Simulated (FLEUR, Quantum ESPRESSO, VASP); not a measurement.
## One structure in several programs: HoS (Fm-3m, 2 atoms in the cell)

Self-consistent single point.

```yaml
crystal:
  lattice:
    - [0.00000, 2.73569, 2.73569]
    - [2.73569, 0.00000, 2.73569]
    - [2.73569, 2.73569, 0.00000]
  atoms:
    - { symbol: Ho, position: [0.00000, 0.00000, 0.00000] }
    - { symbol: S, position: [0.50000, 0.50000, 0.50000] }
```
(The runs started spin-polarised and ended ferromagnetic.)

Shared settings, as Quantum ESPRESSO writes them: occupations = smearing; smearing = gauss; degauss = 0.0073499 Ry; nspin = 2; K_POINTS = automatic 3 3 3 0 0 0. Potentials and cutoffs stand in the table.

| code | model | size of the net moment (μB/atom) | cutoff |
|---|---|---|---|
| VASP | PBEsol, VASP's PBE PAW potentials (set 64) | 1.72 | 300 eV |
| Quantum ESPRESSO | PBEsol, SSSP 1.1.2 efficiency (PBE) pseudopotentials | 1.72 | 50 Ry |
| FLEUR | PBEsol, all-electron FLAPW (FLEUR), scalar-relativistic valence | 1.72 | Kmax 4.2 1/bohr |

On VASP's run: spin-orbit coupling is off. With one magnetic atom in the cell only a parallel order is possible. With U or open f shells several self-consistent states can exist. The f electrons are in the valence without U or exact exchange, which can misplace them near the Fermi level. Spin-orbit terms, which matter for f shells, are left out.

The spread over the programs that give each value: size of the net moment within 0.00 μB/atom.

FLEUR treats all electrons, but the usual bases taken here (sphere radii, linearisation, local orbitals, empty states) were not tested for convergence, so the values are no reference for the others.

On the base mesh (7 7 7 0 0 0) the net moment of the whole two-atom cell was 3.38 μB in Quantum ESPRESSO and 3.35 μB in VASP (the table gives it per atom, so double its values to compare).

The moments in the table are slightly larger than these, so the mesh still matters here: the table compares the programs at equal settings.

The starting cell comes from a database of computed structures (which also holds hypothetical and non-ambient phases and stackings), without a prior relaxation at this level.

Left out of this page: unnamed code (with a known weakness of the program); Elk (not drawn, or without a comparable value).
